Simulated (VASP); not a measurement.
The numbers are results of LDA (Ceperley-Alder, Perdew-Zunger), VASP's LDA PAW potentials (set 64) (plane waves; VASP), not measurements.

Input for VASP

File POSCAR:
```
Al
1
    0.0000000000     2.0618740000     2.0618740000
    2.0618740000     0.0000000000     2.0618740000
    2.0618740000     2.0618740000     0.0000000000
Al
1
Direct
  0.0000000000   0.0000000000   0.0000000000
```

**KPOINTS**
```
Automatic mesh
0
Gamma
11 11 11
0 0 0
```

INCAR:
```
SIGMA=0.05   # width (eV)
ALGO=Normal   # blocked Davidson
LCHARG=F
LREAL=F
SYSTEM=Al
NELM=100
ISIF=2
ISMEAR=0   # Gaussian
LASPH=T   # aspherical one-centre terms
PREC=Accurate
LWAVE=F
ENCUT=300
EDIFF=1E-6
```

POTCAR, in this order: Al (LDA.64 set). Program: vasp_std.

The run wrote:

**OSZICAR**
```
       N       E                     dE             d eps       ncg     rms          rms(c)
DAV:   1    -0.308311854746E+01   -0.30831E+01   -0.60850E+02   665   0.189E+02
DAV:   2    -0.417975936319E+01   -0.10966E+01   -0.10466E+01   830   0.211E+01
DAV:   3    -0.418483346308E+01   -0.50741E-02   -0.50731E-02   685   0.151E+00
DAV:   4    -0.418484350104E+01   -0.10038E-04   -0.10037E-04   770   0.713E-02
DAV:   5    -0.418484351985E+01   -0.18807E-07   -0.19079E-07   715   0.227E-03    0.129E+00
DAV:   6    -0.416783189081E+01    0.17012E-01   -0.30800E-03   655   0.339E-01    0.731E-01
DAV:   7    -0.415695925992E+01    0.10873E-01   -0.76053E-03   665   0.523E-01    0.151E-01
DAV:   8    -0.415693587464E+01    0.23385E-04   -0.30993E-05   750   0.564E-02    0.120E-02
DAV:   9    -0.415693571308E+01    0.16156E-06   -0.19463E-07   535   0.285E-03
   1 F= -.41569357E+01 E0= -.41561855E+01  d E =-.150047E-02
```

**OUTCAR**
```
------------------------ aborting loop because EDIFF is reached ----------------------------------------
  FORCE on cell =-STRESS in cart. coord.  units (eV):
  Direction    XX          YY          ZZ          XY          YZ          ZX
  --------------------------------------------------------------------------------------
  Total       -0.7593138     -0.7593138     -0.7593138     -0.0000000      0.0000000     -0.0000000
  in kB      -69.3929732    -69.3929732    -69.3929732     -0.0000000      0.0000000     -0.0000000
  external PRESSURE =     -69.3929732 kB  Pullay stress =       0.0000000 kB
  volume of cell :       17.53
      direct lattice vectors                 reciprocal lattice vectors
     0.000000000  2.061874000  2.061874000    -0.242497844  0.242497844  0.242497844
     2.061874000  0.000000000  2.061874000     0.242497844 -0.242497844  0.242497844
     2.061874000  2.061874000  0.000000000     0.242497844  0.242497844 -0.242497844
 POSITION                                       TOTAL-FORCE (eV/Angst)
 -----------------------------------------------------------------------------------
      0.00000      0.00000      0.00000         0.000000      0.000000     -0.000000
 -----------------------------------------------------------------------------------
    total drift:                                0.000000     -0.000000     -0.000000
  FREE ENERGIE OF THE ION-ELECTRON SYSTEM (eV)
  ---------------------------------------------------
  free  energy   TOTEN  =        -4.1569357131 eV

  energy  without entropy=       -4.1554352403  energy(sigma->0) =       -4.15618548
```
(Selected blocks of OUTCAR.)

The structure comes from a computed database's Al entry; how it stands against other phases isn't given here. The fcc cell was scaled from that entry's and is stretched beyond aluminium's equilibrium volume, hence the large negative pressure; it was not relaxed at this level. The run is one of a series of settings (GGA removed, POTCAR Al (LDA.64 set) against the base run), some of them coarse on purpose.
